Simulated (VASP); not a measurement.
# YPt3 (P1) in VASP: a series of runs, part 2 of 2

VASP 6.6.1. Earlier steps stand in the parts before.

### 3 Single point, PBE

Input file INCAR:

```
SYSTEM = YPt3
PREC = Accurate
ENCUT = 520
EDIFF = 1E-6
ISMEAR = 1
SIGMA = 0.15
LREAL = .FALSE.
LASPH = .TRUE.
NELM = 100
ALGO = Normal
ISIF = 2
LWAVE = .FALSE.
LCHARG = .FALSE.
GGA = PE
NBANDS = 28
```

Input file KPOINTS:

```
regular mesh
0
G
  4 4 4
  0 0 0
```

Input file POSCAR:

```
YPt3
1.0
    4.0596410000      0.0045270000      0.0000110000
    0.0045270000      3.9948020000      0.0166700000
    0.0000110000      0.0166700000      4.0472760000
Y Pt
1 3
Direct
    0.0159229917      0.0190105958      0.0280954198
    0.0222852230      0.4982652663      0.4862047147
    0.4858136414      0.0541110553      0.4602141353
    0.4701073735      0.5209080499      0.9710440532
```

Potentials or basis: VASP PAW PBE potentials, release 64 (Y_sv, Pt).

Run with:

```
$ cat potpaw_PBE.64/Y_sv/POTCAR potpaw_PBE.64/Pt/POTCAR > POTCAR
$ mpirun -np 1 vasp_std > vasp.out
```

OUTCAR:

```text
SYSTEM = YPt3
   PREC = Accurate
   ENCUT = 520
   EDIFF = 1E-6
   ISMEAR = 1
   LREAL = .FALSE.
   LASPH = .TRUE.
   NELM = 100
   ISIF = 2
   GGA = PE

 ion  position               nearest neighbor table
   1  0.016  0.019  0.028-   3 2.59   2 2.68   4 2.72   4 2.74   2 2.78   3 2.78   2 2.90   3 2.99
                             4 2.99   4 2.99   2 3.04   3 3.15
   2  0.022  0.498  0.486-   3 2.59   1 2.68   4 2.68   4 2.77   1 2.78   3 2.81   1 2.90   3 2.92
                             4 2.98   1 3.04   4 3.06   3 3.11
   3  0.486  0.054  0.460-   2 2.59   1 2.59   4 2.71   1 2.78   4 2.80   2 2.81   2 2.92   4 2.92
                             4 2.96   1 2.99   2 3.11   1 3.15
   4  0.470  0.521  0.971-   2 2.68   3 2.71   1 2.72   1 2.74   2 2.77   3 2.80   3 2.92   3 2.96
[... 953 lines left out ...]
  -------------------------------------------------------------------------------------
  Total        8.9794200      8.5703256      8.4121437     -1.1751195      0.1372586      1.1008464
  in kB      219.1902201    209.2041072    205.3428418    -28.6850040      3.3505218     26.8719770
  external PRESSURE =     211.2457230 kB  Pullay stress =       0.0000000 kB

 VOLUME and BASIS-vectors are now :
 -----------------------------------------------------------------------------
  energy-cutoff  :      520.00
  volume of cell :       65.64
      direct lattice vectors                 reciprocal lattice vectors
     4.059641000  0.004527000  0.000011000     0.246327511 -0.000279146  0.000000480
     0.004527000  3.994802000  0.016670000    -0.000279146  0.250329917 -0.001031063
     0.000011000  0.016670000  4.047276000     0.000000480 -0.001031063  0.247084011

 POSITION                                       TOTAL-FORCE (eV/Angst)
 -----------------------------------------------------------------------------------
      0.06473      0.07648      0.11403        -2.053499     -0.576602     -2.668692
      0.09273      1.99868      1.97611        -2.245676      1.982635      0.667277
      1.97248      0.22603      1.86352         1.995443     -2.089998      2.074277
      1.91084      2.09924      3.93877         2.303733      0.683966     -0.072862
 -----------------------------------------------------------------------------------
    total drift:                               -0.000131     -0.000033     -0.000172

  FREE ENERGIE OF THE ION-ELECTRON SYSTEM (eV)
  ---------------------------------------------------
  free  energy   TOTEN  =       -27.5870374228 eV

  energy  without entropy=      -27.5812782782  energy(sigma->0) =      -27.58511771
```

Run time: 57 s. Hardware: 1 thread of Intel Xeon Platinum 8259CL at 2.50GHz (Skylake/Cascade Lake), shared host; peak memory 0.22 GiB.

Results:

```yaml
Free_energy: -27.5870 eV
Pressure: 21.1 GPa
Largest_force: 3.557 eV/Å
Band_gap_on_the_k_mesh: none (metal or under the smearing width)
```

Forces in eV/Å, atoms in the order of the input:
```
Y   -2.053 -0.577 -2.669
Pt  -2.246  1.983  0.667
Pt   1.995 -2.090  2.074
Pt   2.304  0.684 -0.073
```

Stress tensor (GPa, compression positive):
```
21.92 -2.87  2.69
-2.87 20.92  0.34
 2.69  0.34 20.53
```

Levels at points of the mesh, in eV from the Fermi level:
| k point | band 19 | band 20 | band 21 | band 22 | band 23 | band 24 |
| --- | --- | --- | --- | --- | --- | --- |
| (0.00, 0.00, 0.00) | 0.22 | 0.34 | 2.41 | 2.90 | 3.21 | 4.10 |
| (0.50, 0.00, 0.00) | -1.48 | -0.96 | 0.31 | 2.46 | 2.61 | 3.57 |
| (0.00, 0.50, 0.00) | -1.59 | -0.97 | 0.14 | 2.22 | 2.48 | 3.32 |
| (0.50, 0.50, 0.00) | -1.88 | -1.58 | -1.00 | 1.84 | 1.90 | 3.24 |
| (0.00, 0.00, 0.50) | -1.65 | -0.99 | 0.13 | 2.20 | 2.55 | 3.39 |
| (0.50, 0.00, 0.50) | -1.89 | -1.36 | -1.01 | 1.72 | 1.80 | 3.36 |
| (0.00, 0.50, 0.50) | -1.87 | -1.23 | -0.94 | 1.83 | 1.97 | 3.44 |
| (0.50, 0.50, 0.50) | -0.19 | 0.04 | 1.27 | 1.43 | 1.48 | 2.70 |

Caveat: the k mesh is coarse (spacing up to 0.39 Å⁻¹), so the values aren't converged; so large a pressure means that the cell lies far from this level's equilibrium, or that cutoff or potentials fall short; forces of over 1 eV/Å show positions far from the minimum, so gaps and moduli don't describe the material at rest. Spin-orbit coupling is left out, which matters for the levels of Pt.
